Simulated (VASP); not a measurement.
# Settings for CH₄: anharmonic free energy of a molecule in internal coordinates

CH₄, molecule in box, 5 atoms in the cell. PBE, thermodynamic integration from a harmonic reference in internal coordinates; PAW potentials C, H (PBE set). VASP 6.6.1.

Wanted: anharmonic free energy within 3 meV a molecule.

Temperature (K): 300; Forces: trained on the fly.

POSCAR:
```
H4C
   1.00000000000000
     8.0000000000000000    0.0000000000000000    0.0000000000000000
     0.0000000000000000    8.0000000000000000    0.0000000000000000
     0.0000000000000000    0.0000000000000000    8.0000000000000000
  C               H
     1     4
Direct
     0.2408434073057765    0.6940179737700665    0.5424047039847993
     0.3202750367358547    0.6147344395962387    0.4637162532403316
     0.1626587735669317    0.6150471406378961    0.6226411169487076
     0.1607636172855958    0.7717501259398571    0.4628300537032565
     0.3196782413939607    0.7745418993020220    0.6204317744353159
```

The series start from Coupling points: 3; Time per coupling point (ps): 10. Each series keeps the choices made before it, and each single choice may use up half of a tolerance.

## Coupling points

| Coupling points | Anharmonic free energy (meV a molecule) | Time (s) |
|---|---|---|
| 1 | -4.0 | 11 |
| 3 | -3.9 | 34 |
| 5 | -3.9 | 54 |
| 8 (reference) | -3.8 | 86 |

Chosen: 1, the loosest value from which every tighter one stays within half of the tolerance.

## Time per coupling point (ps)

| Time per coupling point (ps) | Anharmonic free energy (meV a molecule) | Time (s) |
|---|---|---|
| 1 | -4.8 | 2.1 |
| 3 | -3.8 | 4.1 |
| 10 | -4.0 | 11 |
| 40 | -3.9 | 40 |
| 150 (reference) | -3.8 | 135 |

Chosen: 1.

## All choices together

| Input | Anharmonic free energy (meV a molecule) | Time (s) |
|---|---|---|
| chosen settings | -4.8 | 2.1 |
| reference settings throughout | -3.9 | 1272 |

The tolerance is met.

## The input

INCAR:
```
ANDERSEN_PROB = 0.014 ; ENCUT = 400
IBRION = 0 ; ISIF = 2
ISMEAR = 0 ; ISYM = 0
LCHARG = F ; LWAVE = F
MDALGO = 1 ; ML_LMLFF = T
ML_MODE = run ; ML_OUTBLOCK = 10
NSW = 1430 ; NWRITE = 0
POTIM = 0.7 ; PREC = Normal
RANDOM_SEED = 203402 0 0 ; SIGMA = 0.05
TEBEG = 300 ; TILAMBDA = 0.5
```

KPOINTS:
```
k-points
0
Gamma
  1 1 1
```

ICONST:
```
R 1 2 3
R 1 3 3
R 1 4 3
R 1 5 3
A 2 1 3 3
A 2 1 4 3
A 2 1 5 3
A 3 1 4 3
A 3 1 5 3
A 4 1 5 3
```

Commands:
```
cat potpaw_PBE.64/C/POTCAR potpaw_PBE.64/H/POTCAR > POTCAR
cp ../ML_FF ML_FF
cp ../HESSEMAT HESSEMAT
cp ../POSCAR.min POSCAR
mpirun -np 4 vasp_gam > vasp.out
```

Limits: ML_FF is the force field of an earlier training run on this subject; POSCAR.min is its relaxed minimum; HESSEMAT holds the Hessian at that minimum; the nuclei move classically; forces come from a force field fitted to DFT on this subject alone; its refit also fitted the stress of the vacuum, which makes it less exact (ML_WTSIF should be tiny there).

The chosen input took VASP 6.6.1 2.1 s on 4 cores (Intel Xeon Platinum 8488C (Sapphire Rapids)), a shared host.
